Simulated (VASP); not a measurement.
These are PBEsol GGA, VASP's PBE PAW potentials (set 64) (plane waves; VASP) values and carry that method's errors.

The input files of a VASP run:

### INCAR
```
! general
SYSTEM  = N atom
PREC    = Normal
ENCUT   = 520
LREAL   = .FALSE.
LASPH   = .TRUE.
ISYM    = 0

! electronic loop
EDIFF   = 1E-6
NELM    = 200
ALGO    = All

! smearing
ISMEAR  = 0
SIGMA   = 0.01

! functional
GGA     = PS

! spin
ISPIN   = 2
MAGMOM  = 3
NUPDOWN = 3

! output
LWAVE   = .FALSE.
LCHARG  = .FALSE.
LORBIT  = 10
```

File POSCAR:
```
N atom
1
   12.0000000000     0.0000000000     0.0000000000
    0.0000000000    12.5000000000     0.0000000000
    0.0000000000     0.0000000000    13.0000000000
N
1
Direct
  0.0000000000   0.0000000000   0.0000000000
```

File KPOINTS:
```
Automatic mesh
0
Gamma
1 1 1
0 0 0
```

POTCAR, in this order: N (PBE.64 set). Program: vasp_gam. Read from the step before: WAVECAR.

The resulting files:

File OSZICAR:
```
       N       E                     dE             d eps       ncg     rms           ort
SDA:   1    -0.318397801775E+01   -0.31840E+01    0.00000E+00     8   0.100E-01   0.000E+00
CGA:   2    -0.318634104481E+01   -0.23630E-02   -0.23621E-02     8   0.235E-02   0.281E-04
CGA:   3    -0.318693410358E+01   -0.59306E-03   -0.59291E-03     8   0.318E-03   0.251E-05
CGA:   4    -0.318702579894E+01   -0.91695E-04   -0.91646E-04     8   0.739E-04   0.614E-06
CGA:   5    -0.318704605107E+01   -0.20252E-04   -0.20249E-04     8   0.145E-04   0.473E-07
CGA:   6    -0.318705065146E+01   -0.46004E-05   -0.45960E-05     8   0.321E-05   0.437E-07
CGA:   7    -0.318705167516E+01   -0.10237E-05   -0.10121E-05     8   0.678E-06   0.141E-06
CGA:   8    -0.318705191635E+01   -0.24119E-06   -0.23625E-06     8   0.145E-06   0.537E-07
   1 F= -.31870519E+01 E0= -.31870519E+01  d E =-.521186E-28  mag=     3.0000
```

File OUTCAR:
```
------------------------ aborting loop because EDIFF is reached ----------------------------------------
  FORCE on cell =-STRESS in cart. coord.  units (eV):
  Direction    XX          YY          ZZ          XY          YZ          ZX
  --------------------------------------------------------------------------------------
  Total       -0.0148705     -0.0126245     -0.0155861      0.0000002      0.0000000      0.0000000
  in kB       -0.0122180     -0.0103726     -0.0128060      0.0000001      0.0000000      0.0000000
  external PRESSURE =      -0.0117989 kB  Pullay stress =       0.0000000 kB
  volume of cell :     1950.00
      direct lattice vectors                 reciprocal lattice vectors
    12.000000000  0.000000000  0.000000000     0.083333333  0.000000000  0.000000000
     0.000000000 12.500000000  0.000000000     0.000000000  0.080000000  0.000000000
     0.000000000  0.000000000 13.000000000     0.000000000  0.000000000  0.076923077
 POSITION                                       TOTAL-FORCE (eV/Angst)
 -----------------------------------------------------------------------------------
      0.00000      0.00000      0.00000         0.000000     -0.000000     -0.000000
 -----------------------------------------------------------------------------------
    total drift:                                0.000000     -0.000000     -0.000000
  FREE ENERGIE OF THE ION-ELECTRON SYSTEM (eV)
  ---------------------------------------------------
  free  energy   TOTEN  =        -3.1870519163 eV

  energy  without entropy=       -3.1870519163  energy(sigma->0) =       -3.18705192

 total charge

# of ion       s       p       d       tot
------------------------------------------
    1        1.361   1.906   0.000   3.267

 magnetization (x)

# of ion       s       p       d       tot
------------------------------------------
    1        0.034   1.906   0.000   1.941
```
(Selected blocks of OUTCAR.)

**OUTCAR**
```
 val. band max:       -8.2102190577   @ k =   0.0000   0.0000   0.0000

 cond. band min:      -3.9565288637   @ k =   0.0000   0.0000   0.0000


 Fermi energy:        -8.1329034911

 spin component 1

 k-point     1 :       0.0000    0.0000    0.0000
  band No.  band energies     occupation
      1     -19.6879      1.00000
      2      -8.2104      1.00000
      3      -8.2103      1.00000
      4      -8.2102      1.00000
      5      -0.3016      0.00000
      6       0.5598      0.00000
      7       0.6801      0.00000
      8       0.7396      0.00000

 Fermi energy:       -15.0234774417

 spin component 2

 k-point     1 :       0.0000    0.0000    0.0000
  band No.  band energies     occupation
      1     -15.1090      1.00000
      2      -3.9565      0.00000
      3      -3.9565      0.00000
      4      -3.9565      0.00000
      5      -0.0170      0.00000
      6       0.8662      0.00000
      7       0.8986      0.00000
      8       0.9621      0.00000
```

The atom is in its quartet ground state, with the three 2p electrons unpaired.

The cell is a free atom in a box.
